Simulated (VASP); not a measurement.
VASP runs on TaS2 (space group P-3m1) share one base input (PBE GGA, plane waves, VASP's PBE PAW potentials (set 64)) and change the settings named in each case.

### KPOINTS
```
Automatic mesh
0
Gamma
15 15 7
0 0 0
```

### POSCAR
```
TaS2
1
    3.3828600000     0.0000000000     0.0000000000
   -1.6914300000     2.9296430000     0.0000000000
    0.0000000000     0.0000000000     6.1679800000
Ta S
1 2
Direct
  0.0000000000   0.0000000000   0.0000000000
  0.6666670000   0.3333330000   0.7542800000
  0.3333330000   0.6666670000   0.2457200000
```

### INCAR
```
SYSTEM = TaS2
PREC = Accurate
ENCUT = 300
EDIFF = 1E-6
NELM = 100
ALGO = Normal
LREAL = .FALSE.
LASPH = .TRUE.
ISMEAR = -1
SIGMA = 0.1
GGA = PE
LMAXMIX = 6
LWAVE = .FALSE.
LCHARG = .FALSE.
ISIF = 2
```

POTCAR, in this order: Ta_pv S (PBE.64 set). Program: vasp_std.

### Question
The input is changed, and against the base run the pressure increases by 5.70 GPa. Which change was made?
A. GGA = PS
B. LDAU = .TRUE., LDAUJ = 0 0, LDAUL = 2 -1, LDAUTYPE = 2, LDAUU = 6.0 0
C. KPOINTS 1×1×1 Γ-centred mesh
D. GGA_COMPAT = .FALSE., LNONCOLLINEAR = .TRUE., LSORBIT = .TRUE., MAGMOM = 0.0 0.0 0.0 0.0 0.0 0.0 0.0 0.0 0.0, program vasp_ncl

### Answer
B, LDAU = .TRUE., LDAUJ = 0 0, LDAUL = 2 -1, LDAUTYPE = 2, LDAUU = 6.0 0

At this cut-off the stress carries a Pulay error, which pulls relaxed volumes low.

The structure comes from a computed database's TaS2 entry (P-3m1); how it stands against other phases isn't given here. The cell was not relaxed at this level, and it may have been scaled. The electron count is odd and the run is not spin-polarised, which forces a metal.
